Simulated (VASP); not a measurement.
BN (wurtzite) is relaxed at rising pressure, each step from the one before. Symmetry mostly holds the structure type, and other phases were not tried. The mesh follows the cell, and a change of mesh leaves a small step in the series.

Data:

```
CELL_PARAMETERS angstrom
      1.27122    -2.20182     0.00000
      1.27122     2.20182     0.00000
      0.00000     0.00000     4.20502
ATOMIC_POSITIONS crystal
  B  0.66667 0.33333 0.50025
  B  0.33333 0.66667 0.00025
  N  0.66667 0.33333 0.87475
  N  0.33333 0.66667 0.37475
```

Calculation: PBEsol GGA, VASP's PBE PAW potentials (set 64) (plane waves; VASP). Numerical set-up: 620 eV cut-off, 10×10×5 Γ-centred mesh, Gaussian smearing of 0.050 eV, potentials B N.

```csv
P (GPa),V (Å³/atom),H − H(0) (eV/atom),space group,k-mesh
0,5.88,0.000,P6_3mc,10×10×5
5,5.81,0.183,P6_3mc,10×10×5
10,?,?,P6_3mc,10×10×5
20,?,?,P6_3mc,10×10×6
30,5.49,1.064,P6_3mc,10×10×6
45,5.33,1.571,P6_3mc,10×10×6
```

Problem. Complete the blanks.

Solution. 
- 10, V (Å³/atom): 5.74
- 10, H − H(0) (eV/atom): 0.363
- 20, V (Å³/atom): 5.61
- 20, H − H(0) (eV/atom): 0.717

Pressures at which the relaxation failed are left out.

The compound is BN in the wurtzite structure, a metastable high-pressure form.
